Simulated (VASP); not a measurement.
# MnSe (zincblende type) (F-43m) in VASP: further runs

Runs on MnSe (zincblende type). Level: PBEsol. Tasks: relaxation of cell and atoms, single point.

Everything below comes from runs of VASP 6.6.1. Logs are shortened: lines on timing, memory, paths and dates and some standing lists are left out, and cuts for length are marked.

## 1. The cell of the first run

Symmetry: F-43m, No. 216, cubic system. Conventional cell: a = 4.937 Å, b = 4.937 Å, c = 4.937 Å, α = 90.00°, β = 90.00°, γ = 90.00°. Mn (site symmetry -43m) has 4 Se at 2.14 Å within 2.8 Å. Within 2.8 Å of Se (site symmetry -43m) lie 4 Mn at 2.14 Å.

## 2. Relaxation of cell and atoms, PBEsol, collinear spin, ferromagnetic start, target pressure 30 GPa, at which the enthalpy is minimised

Contents of INCAR:

```
PREC     = Accurate       # precision mode
ENCUT    = 600            # plane-wave cutoff, eV
EDIFF    = 1E-6           # SCF threshold, eV
ISMEAR   = -1             # smearing method
SIGMA    = 0.1            # smearing width, eV
LREAL    = F              # projectors in reciprocal space
LASPH    = T              # aspherical terms in the spheres
NELM     = 150            # most SCF steps
ALGO     = Normal         # electronic algorithm
ISIF     = 3              # what is computed and relaxed
LWAVE    = F              # write WAVECAR
LCHARG   = F              # write CHGCAR
ISPIN    = 2              # spin polarisation
MAGMOM   = 3 0            # initial moments
LORBIT   = 11             # projections on sites
LMAXMIX  = 4              # l up to which the mixer works
GGA      = PS             # functional
IBRION   = 2              # ionic algorithm
NSW      = 60             # ionic steps
EDIFFG   = -0.005         # ionic threshold
PSTRESS  = 300.0
```

Contents of KPOINTS:

```
regular mesh
0
Gamma
  13 13 13
```

Contents of POSCAR:

```
MnSe
1.0
    0.0000000000      2.4686810745      2.4686810745
    2.4686810745      0.0000000000      2.4686810745
    2.4686810745      2.4686810745      0.0000000000
Mn Se
1 1
Direct
    0.0000000000      0.0000000000      0.0000000000
    0.2500000000      0.2500000000      0.2500000000
```

Potentials or basis: VASP PAW PBE potentials, release 64 (Mn_pv, Se).

On the command line:

```
$ cat potpaw_PBE.64/Mn_pv/POTCAR potpaw_PBE.64/Se/POTCAR > POTCAR
$ mpirun -np 1 vasp_std > vasp.out
```

OUTCAR:

```text
PREC = Accurate
   ENCUT = 600
   EDIFF = 1E-6
   ISMEAR = -1
   LREAL = F
   LASPH = T
   NELM = 150
   ISIF = 3
   ISPIN = 2
   LORBIT = 11
   GGA = PS
   IBRION = 2
   NSW = 60
   EDIFFG = -0.005
   PSTRESS = 300.0

 ion  position               nearest neighbor table
   1  0.000  0.000  0.000-   2 2.14   2 2.14   2 2.14   2 2.14
   2  0.250  0.250  0.250-   1 2.14   1 2.14   1 2.14   1 2.14

  LATTYP: Found a face centered cubic cell.
 ALAT       =     4.9373621490

  Lattice vectors:

 A1 = (   0.0000000000,   2.4686810745,   2.4686810745)
 A2 = (   2.4686810745,   0.0000000000,   2.4686810745)
 A3 = (   2.4686810745,   2.4686810745,   0.0000000000)

Analysis of symmetry for initial positions (statically):
=====================================================================
 Subroutine PRICEL returns:
 Original cell was already a primitive cell.

 Routine SETGRP: Setting up the symmetry group for a
 face centered cubic supercell.

 Subroutine GETGRP returns: Found 24 space group operations
 (whereof 24 operations were pure point group operations)
 out of a pool of 48 trial point group operations.

The static configuration has the point symmetry T_d .

Analysis of symmetry for dynamics (positions and initial velocities):
=====================================================================
 Subroutine PRICEL returns:
 Original cell was already a primitive cell.

 Routine SETGRP: Setting up the symmetry group for a
 face centered cubic supercell.

 Subroutine GETGRP returns: Found 24 space group operations
 (whereof 24 operations were pure point group operations)
 out of a pool of 48 trial point group operations.

The dynamic configuration has the point symmetry T_d .

Analysis of structural, dynamic, and magnetic symmetry:
=====================================================================
 Subroutine PRICEL returns:
 Original cell was already a primitive cell.

 Routine SETGRP: Setting up the symmetry group for a
 face centered cubic supercell.

 Subroutine GETGRP returns: Found 24 space group operations
 (whereof 24 operations were pure point group operations)
 out of a pool of 48 trial point group operations.

The overall configuration has the point symmetry T_d .

 Subroutine INISYM returns: Found 24 space group operations
 (whereof 24 operations are pure point group operations),
 and found     1 'primitive' translations

----------------------------------------------------------------------------------------

                                     Primitive cell

  volume of cell :      30.0902

[... 119 lines left out ...]
 conjugate gradient relaxation of ions
 spin polarized calculation
  energy-cutoff  :      600.00
  volume of cell :       30.09
 maximum number of plane-waves:      1019
   NGX = 13   NGY = 13   NGZ = 13

--------------------------------------- Ionic step        1  -------------------------------------------

 number of electron      18.9999987 magnetization       0.0005297

 number of electron      18.9999987 magnetization      -0.0000658

 Free energy of the ion-electron system (eV)
  ---------------------------------------------------
  ext. energy  EPLUGINS =         0.00000000
  ---------------------------------------------------
  free energy    TOTEN  =       -12.81758898 eV

  energy without entropy =      -12.74992567  energy(sigma->0) =      -12.78375732

------------------------ aborting loop because EDIFF is reached ----------------------------------------

  FORCE on cell =-STRESS in cart. coord.  units (eV):
  Direction    XX          YY          ZZ          XY          YZ          ZX
  --------------------------------------------------------------------------------------
  -------------------------------------------------------------------------------------
  Total        5.8291524      5.8291524      5.8291524     -0.0000000      0.0000000     -0.0000000
  in kB      310.3780752    310.3780752    310.3780752     -0.0000000      0.0000000     -0.0000000
  external PRESSURE =      10.3780752 kB  Pullay stress =     300.0000000 kB
[... 63 lines left out ...]
--------------------------------------- Ionic step        3  -------------------------------------------

 number of electron      18.9999987 magnetization       0.0000021

 Free energy of the ion-electron system (eV)
  ---------------------------------------------------
  ext. energy  EPLUGINS =         0.00000000
  ---------------------------------------------------
  free energy    TOTEN  =       -12.84148679 eV

  energy without entropy =      -12.77341431  energy(sigma->0) =      -12.80745055

 E-fermi :   7.6662     XC(G=0): -11.7565

 val. band max:        7.6644041780   @ k =   0.4615   0.4615   0.0000
 cond. band min:       7.6874407660   @ k =   0.4615   0.2308   0.0769
 fundamental gap:      0.0230365880
 Fermi energy:         7.6662470427

 spin component 1

 k-point     1 :       0.0000    0.0000    0.0000
  band No.  band energies     occupation
      1     -39.7433      1.00000
      2     -39.7433      1.00000
      3     -39.7433      1.00000
      4      -8.3013      1.00000
      5       3.0843      1.00000
      6       3.0843      1.00000
      7       3.0843      1.00000
      8       6.8916      0.99957
      9       6.8916      0.99957
     10      11.7280      0.00000
     11      12.2666      0.00000
     12      12.2666      0.00000
     13      12.2666      0.00000
     14      15.8947      0.00000
[... 403 lines left out ...]
      4      -6.7838      1.00000
      5       1.0250      1.00000
      6       3.0752      1.00000
      7       3.4563      1.00000
      8       6.6759      0.99995
      9       7.1908      0.99146
     10       7.4143      0.92549
     11       9.5481      0.00000
     12       9.7932      0.00000
     13      13.9342      0.00000
     14      16.3408      0.00000
     15      17.6910      0.00000

 [... further k-points ...]

 spin component 2

 k-point     1 :       0.0000    0.0000    0.0000
  band No.  band energies     occupation
      1     -39.7433      1.00000
      2     -39.7433      1.00000
      3     -39.7433      1.00000
      4      -8.3013      1.00000
      5       3.0843      1.00000
      6       3.0843      1.00000
      7       3.0843      1.00000
      8       6.8916      0.99957
      9       6.8916      0.99957
     10      11.7280      0.00000
     11      12.2665      0.00000
     12      12.2665      0.00000
     13      12.2666      0.00000
     14      15.8947      0.00000
[... 448 lines left out ...]
  energy  without entropy=      -12.7734143059  energy(sigma->0) =      -12.80745055

  enthalpy is  TOTEN    =        -7.1837521619 eV   P V=        5.6577346313

 reached required accuracy - stopping structural energy minimisation

 total charge

# of ion       s       p       d       tot
------------------------------------------
    1        0.396   6.356   5.552  12.304
    2        1.448   2.526   0.204   4.177
--------------------------------------------------
tot          1.844   8.882   5.755  16.481

 magnetization (x)

# of ion       s       p       d       tot
------------------------------------------
    1       -0.000  -0.000   0.000   0.000
    2        0.000  -0.000   0.000  -0.000
--------------------------------------------------
tot         -0.000  -0.000   0.000   0.000
```

It took 89 s on 1 thread of Intel Xeon 6975P-C (Granite Rapids), shared host; peak memory 0.23 GiB.

What came out:

```
Free energy                                                : -12.8415 eV
Relaxed volume                                             : 15.11 Å³/atom
Relaxed cell                                               : a = 3.496 Å, b = 3.496 Å, c = 3.496 Å, α = 60.00°, β = 60.00°, γ = 60.00°
Space group after relaxing (to 0.1 Å)                      : F-43m (No. 216)
Energy change on relaxing (the run minimises the enthalpy) : -11.9 meV/atom
Ionic steps                                                : 3
Pressure after relaxing                                    : 30.0 GPa
Net moment                                                 : 0.00 μB per cell
Valence electrons inside the program's atomic spheres      : Mn 12.30; Se 4.18
```

Step by step:
```
step  energy change (eV)  largest force (eV/Å)  pressure (GPa)  volume (Å³)
   1              0.0000                0.0000           31.04        30.09
   2             -0.0780                0.0000           27.72        30.52
   3             -0.0239                0.0000           30.01        30.22
```

Final structure:
```cif
data_structure
_symmetry_space_group_name_H-M 'P 1'
_symmetry_Int_Tables_number 1
_cell_length_a 3.4961
_cell_length_b 3.4961
_cell_length_c 3.4961
_cell_angle_alpha 60.000
_cell_angle_beta 60.000
_cell_angle_gamma 60.000
_cell_volume 30.22
loop_
_atom_site_label
_atom_site_type_symbol
_atom_site_fract_x
_atom_site_fract_y
_atom_site_fract_z
_atom_site_occupancy
Mn1 Mn 0.00000 0.00000 0.00000 1
Se1 Se 0.25000 0.25000 0.25000 1
```

Caveat: the cell is relaxed towards a set pressure, so the run minimises the enthalpy, not the energy; the moments typed at the start vanished in this run; the PAW data sets were made with another functional, which shifts forces and pressure a little; semilocal functionals often make such compounds metallic where correlation or magnetic order opens a gap, which also shifts bond lengths. With open d or f shells a metallic result of PBEsol can be an artefact of self-interaction; +U or a hybrid may open a gap.

## 3. Single point, PBEsol, collinear spin, ferromagnetic start

This run uses another cell than the first one, of 15.08 Å³/atom.

Contents of INCAR:

```
ALGO = Normal
EDIFF = 1E-7
ENCUT = 520
GGA = PS
ISIF = 2
ISMEAR = -1
ISPIN = 2
LASPH = True
LCHARG = False
LMAXMIX = 4
LORBIT = 11
LREAL = False
LWAVE = False
MAGMOM = 3 0
NBANDS = 20
NELM = 150
PREC = Accurate
SIGMA = 0.1
```

Contents of KPOINTS:

```
k-points
0
Gamma
  13 13 13
```

Contents of POSCAR:

```
MnSe
1.0
    0.0000000000      2.4703434783      2.4703434783
    2.4703434783      0.0000000000      2.4703434783
    2.4703434783      2.4703434783      0.0000000000
Mn Se
1 1
Direct
    0.0000000000      0.0000000000      0.0000000000
    0.2500000000      0.2500000000      0.2500000000
```

Potentials or basis: VASP PAW PBE potentials, release 64 (Mn_pv, Se).

On the command line:

```
$ cat potpaw_PBE.64/Mn_pv/POTCAR potpaw_PBE.64/Se/POTCAR > POTCAR
$ mpirun -np 1 vasp_std > vasp.out
```

It took 2 min on 1 thread of Oxide Virtual Turin-like, shared host; peak memory 0.19 GiB.

It converged, with:

| Property | Result |
| --- | --- |
| Free energy | -12.8289 eV |
| Pressure | 30.6 GPa |
| Net moment | 0.00 μB per cell |
| Valence electrons inside the program's atomic spheres | Mn 12.31; Se 4.18 |

Levels at points of the mesh, in eV from the Fermi level:
Spin up:
```tsv
k point	band 6	band 7	band 8	band 9	band 10	band 11	band 12	band 13
(0.00, 0.00, 0.00)	-4.59	-4.59	-0.78	-0.78	4.08	4.61	4.61	4.61
```
Spin down:
| k point | band 5 | band 6 | band 7 | band 8 | band 9 | band 10 | band 11 | band 12 | band 13 | band 14 |
| --- | --- | --- | --- | --- | --- | --- | --- | --- | --- | --- |
| (0.00, 0.00, 0.00) | -4.59 | -4.59 | -4.59 | -0.78 | -0.78 | 4.08 | 4.61 | 4.61 | 4.61 | 8.24 |

Caveat: the cell stands under pressure; the moments typed at the start vanished in this run; the PAW data sets were made with another functional, which shifts forces and pressure a little; semilocal functionals often make such compounds metallic where correlation or magnetic order opens a gap, which also shifts bond lengths.
